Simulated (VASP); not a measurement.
These are HSE06 screened hybrid, VASP's PBE PAW potentials (set 64) (plane waves; VASP 6.6.1) values and carry that method's errors.

Input for VASP

KPOINTS:
```
Automatic mesh
0
Gamma
1 1 1
0 0 0
```

### POSCAR
```
CSi64
1
   10.9370747000     0.0000000000     0.0000000000
    0.0000000000    10.9370747000     0.0000000000
    0.0000000000     0.0000000000    10.9370747000
Si C
64 1
Direct
  0.5015023806   0.9968757397   0.9956950682
  0.6280394813   0.1211650256   0.1198745087
  0.7562958210   0.2489640259   0.0009706876
  0.8786149610   0.3761510852   0.1227843368
  0.7496287965   0.9976780246   0.2487772108
  0.8746404068   0.1246318910   0.3730997625
  0.9993245135   0.9992960948   0.9955925762
  0.1230992461   0.1230802405   0.1229186829
  0.2485489185   0.2486713613   0.9995514178
  0.3749749391   0.3749812989   0.1220648192
  0.4993927711   0.4994253653   0.9973440847
  0.6249000248   0.6249126974   0.1211920273
  0.7490743942   0.7491253230   0.9938709937
  0.8741474096   0.8741833161   0.1211899701
  0.2497351960   0.9987624860   0.2467802922
  0.3760189324   0.1230781967   0.3677960341
  0.5017976017   0.2457352631   0.2422106291
  0.6295117874   0.3721531062   0.3614390472
  0.7530525880   0.5006728836   0.2439081102
  0.8730182136   0.6254984584   0.3743374748
  0.4988114197   0.0002732660   0.4962761011
  0.6212373435   0.1262171827   0.6224482592
  0.7478342336   0.2507507693   0.4966960678
  0.8748810198   0.3748645458   0.6214838629
  0.7487924637   0.9996199571   0.7445115576
  0.8756311059   0.1236683340   0.8697133517
  0.9970387919   0.5014097497   0.9956069636
  0.1212062793   0.6279653230   0.1198135021
  0.2490316722   0.7560798474   0.0008652821
  0.3762617268   0.8782780118   0.1227295100
  0.9990228217   0.2496827023   0.2470161142
  0.1232697648   0.3760337962   0.3680275344
  0.2457810984   0.5018138675   0.2422877285
  0.3721068602   0.6295117417   0.3616375034
  0.5007279592   0.7529396297   0.2441129258
  0.6255309328   0.8730648157   0.3744611578
  0.0050274832   0.0050169208   0.4986491759
  0.1364345146   0.1363533590   0.6173835439
  0.2647496822   0.2645121206   0.4838246627
  0.4159567147   0.4155627646   0.6873675361
  0.4871267222   0.4870226208   0.4698243487
  0.6014274279   0.6013333454   0.6221581047
  0.7426073318   0.7425569447   0.5030440862
  0.8756938702   0.8756959038   0.6195727381
  0.2494303479   0.0012356365   0.7449578323
  0.3723623476   0.1186948784   0.8776385242
  0.5061026239   0.2407079005   0.7658428639
  0.6291970652   0.3715677337   0.8806693732
  0.7436430703   0.4942554695   0.7458287608
  0.8719184483   0.6231799775   0.8665365838
  0.9976192105   0.7495328634   0.2486600699
  0.1244150733   0.8746670244   0.3727966974
  0.0002148412   0.4988844345   0.4962616881
  0.1259562885   0.6215214226   0.6223908853
  0.2505455085   0.7480143548   0.4966230695
  0.3748094149   0.8748158617   0.6214043522
  0.0012695098   0.2493764640   0.7449004743
  0.1188508022   0.3724441138   0.8773185122
  0.2409083047   0.5059990419   0.7652248323
  0.3715032418   0.6289940118   0.8804122298
  0.4942721551   0.7435753357   0.7457313577
  0.6231725824   0.8718836733   0.8664110198
  0.9995307268   0.7488929020   0.7446588089
  0.1237315974   0.8755771246   0.8698225207
  0.3780222160   0.3768873725   0.5307231908
```

**INCAR**
```
! general
SYSTEM  =CSi64
PREC    =Normal
ENCUT   =400   ! plane-wave cut-off (eV)
LREAL   =Auto   ! projection in real space or not
LASPH   =.TRUE.   ! aspherical one-centre terms
ISYM    =0
NELECT  =262.0

! electronic loop
EDIFF   =1E-5
NELM    =50
NELMIN  =4
ALGO    =Normal   ! blocked Davidson

! smearing
ISMEAR  =0   ! Gaussian
SIGMA   =0.05

! functional
GGA     =PE   ! PBE
LHFCALC =.TRUE.
AEXX    =0.25
HFSCREEN=0.2
PRECFOCK=Fast

! ions
ISIF    =0

! output
LWAVE   =.FALSE.
LCHARG  =.FALSE.
```

POTCAR, in this order: Si C (PBE.64 set). Program: vasp_gam. Read from the step before: WAVECAR.

Output of the run:

### OSZICAR
```
       N       E                     dE             d eps       ncg     rms          rms(c)
DAV:   1    -0.392433912171E+03   -0.39243E+03   -0.12749E+01   330   0.804E+00    0.194E+01
DAV:   2    -0.392532802359E+03   -0.98890E-01   -0.35057E-01   354   0.129E+00    0.126E+01
DAV:   3    -0.392517899084E+03    0.14903E-01   -0.36133E-02   408   0.420E-01    0.761E+00
DAV:   4    -0.392513402267E+03    0.44968E-02   -0.13446E-02   363   0.208E-01    0.442E+00
DAV:   5    -0.392510668625E+03    0.27336E-02   -0.10105E-03   432   0.841E-02    0.256E+00
DAV:   6    -0.392509929003E+03    0.73962E-03   -0.16122E-03   360   0.699E-02    0.145E+00
DAV:   7    -0.392509677779E+03    0.25122E-03   -0.20569E-04   351   0.315E-02    0.836E-01
DAV:   8    -0.392509584449E+03    0.93330E-04   -0.99154E-05   387   0.215E-02    0.476E-01
DAV:   9    -0.392509571612E+03    0.12837E-04   -0.68528E-05   351   0.137E-02    0.263E-01
DAV:  10    -0.392509565064E+03    0.65479E-05   -0.51840E-06   198   0.653E-03
   1 F= -.39250957E+03 E0= -.39250957E+03  d E =-.129214E-10
```

**OUTCAR**
```
------------------------ aborting loop because EDIFF is reached ----------------------------------------
  volume of cell :     1308.29
      direct lattice vectors                 reciprocal lattice vectors
    10.937074700  0.000000000  0.000000000     0.091432127  0.000000000  0.000000000
     0.000000000 10.937074700  0.000000000     0.000000000  0.091432127  0.000000000
     0.000000000  0.000000000 10.937074700     0.000000000  0.000000000  0.091432127
 POSITION                                       TOTAL-FORCE (eV/Angst)
 -----------------------------------------------------------------------------------
      5.48497     10.90290     10.88999        -0.024059     -0.017585      0.018382
      6.86891      1.32519      1.31108        -0.004345      0.028681     -0.012544
      8.27166      2.72294      0.01062        -0.011788      0.017163      0.000693
      9.60948      4.11399      1.34290        -0.028100     -0.017394      0.015788
      8.19875     10.91168      2.72089         0.008613      0.005064     -0.003753
      9.56601      1.36311      4.08062        -0.004845      0.018102     -0.019516
     10.92969     10.92938     10.88887        -0.007561     -0.003402     -0.001498
      1.34635      1.34614      1.34437         0.019635      0.017590      0.002949
      2.71840      2.71974     10.93217        -0.002023     -0.007518     -0.013892
      4.10113      4.10120      1.33503        -0.018252     -0.018718      0.004019
      5.46190      5.46225     10.90803         0.006311      0.004799      0.013882
      6.83458      6.83472      1.32549         0.005240      0.005632      0.004941
      8.19268      8.19324     10.87004         0.001789      0.001139     -0.000287
      9.56062      9.56101      1.32546        -0.016398     -0.018369      0.008183
      2.73137     10.92354      2.69905         0.017853     -0.006803     -0.003858
      4.11255      1.34612      4.02261        -0.031505      0.018716     -0.015181
      5.48820      2.68762      2.64908         0.019506      0.001047      0.005437
      6.88502      4.07027      3.95309        -0.025833      0.031325     -0.003451
      8.23619      5.47590      2.66764         0.009367     -0.024706      0.001718
      9.54827      6.84112      4.09416        -0.012849     -0.002705     -0.004191
      5.45554      0.00299      5.42781        -0.002779     -0.006768      0.001734
      6.79452      1.38045      6.80776         0.017339      0.010758      0.031857
      8.17912      2.74248      5.43240         0.007688     -0.001870     -0.013345
      9.56864      4.09992      6.79722        -0.013904     -0.030278      0.003650
      8.18960     10.93292      8.14278         0.013412     -0.004467     -0.017436
      9.57684      1.35257      9.51212        -0.006198      0.015372      0.013316
     10.90469      5.48396     10.88903        -0.018505     -0.022443      0.015901
      1.32564      6.86810      1.31041         0.029294     -0.005428     -0.005401
      2.72368      8.26930      0.00946         0.019724     -0.011415      0.000895
      4.11520      9.60579      1.34230        -0.017337     -0.024048      0.013717
     10.92639      2.73080      2.70163        -0.013587      0.019980     -0.002086
      1.34821      4.11271      4.02514         0.019381     -0.025399     -0.018112
      2.68813      5.48838      2.64992         0.000126      0.020783      0.004033
      4.06976      6.88502      3.95526         0.029407     -0.026752     -0.007150
      5.47650      8.23496      2.66988        -0.021042      0.009459     -0.001880
      6.84148      9.54878      4.09551        -0.000076     -0.012789     -0.007700
      0.05499      0.05487      5.45376        -0.013494     -0.012466     -0.022030
      1.49219      1.49131      6.75237        -0.002302     -0.002040      0.025287
      2.89559      2.89299      5.29163         0.166212      0.164498      0.024548
      4.54935      4.54504      7.51779        -0.160222     -0.155075     -0.230362
      5.32774      5.32660      5.13850        -0.145566     -0.151374      0.065104
      6.57786      6.57683      6.80459        -0.015514     -0.014559      0.032527
      8.12195      8.12140      5.50183         0.044283      0.046620     -0.044375
      9.57753      9.57755      6.77631        -0.018342     -0.016673      0.019380
      2.72804      0.01351      8.14766         0.013764     -0.000745      0.003300
      4.07255      1.29817      9.59880         0.041710      0.025074     -0.008021
      5.53528      2.63264      8.37608        -0.015642      0.091957      0.023354
      6.88158      4.06386      9.63195         0.002951     -0.063807     -0.022048
      8.13328      5.40571      8.15718        -0.010533      0.016823     -0.006542
      9.53624      6.81577      9.47738        -0.009377      0.007162      0.018990
     10.91104      8.19770      2.71961         0.003205      0.008321     -0.009944
      1.36074      9.56630      4.07731         0.028279     -0.003893     -0.006661
      0.00235      5.45634      5.42765        -0.006046     -0.003653      0.001109
      1.37759      6.79763      6.80714         0.016776      0.008206      0.029647
      2.74023      8.18109      5.43160        -0.003780      0.006239     -0.018700
      4.09932      9.56793      6.79635        -0.026361     -0.006869      0.008523
      0.01388      2.72745      8.14703         0.004258      0.012796      0.000881
      1.29988      4.07345      9.59530         0.023984      0.040535     -0.003773
      2.63483      5.53415      8.36932         0.080211     -0.023167      0.032872
      4.06316      6.87935      9.62913        -0.060323      0.003969     -0.020386
      5.40589      8.13254      8.15612         0.013094     -0.013937     -0.006131
      6.81569      9.53586      9.47600         0.009735     -0.005350      0.021787
     10.93194      8.19070      8.14439        -0.006689      0.014524     -0.014341
      1.35326      9.57625      9.51331         0.016894     -0.001909      0.007298
      4.13446      4.12205      5.80456         0.085137      0.092046      0.088894
 -----------------------------------------------------------------------------------
    total drift:                                0.022764      0.036309     -0.138147
  FREE ENERGIE OF THE ION-ELECTRON SYSTEM (eV)
  ---------------------------------------------------
  free  energy   TOTEN  =      -392.5095650640 eV

  energy  without entropy=     -392.5095650639  energy(sigma->0) =     -392.50956506

  exchange ACFDT corr.  =         0.00000000  see jH, gK, PRB 81, 115126
```
(Selected blocks of OUTCAR.)

The cell is charged, with a uniform compensating background. The supercell is sampled at Γ alone, which is coarse: total energies, pressure and levels can be off, energies of defects by several tenths of an eV.

The cell is a supercell with a defect, built from Si (diamond): C_i, charge -2. The cell's shape comes from a PBE relaxation. The run is not spin-polarised, so no state with unpaired spins was tried.
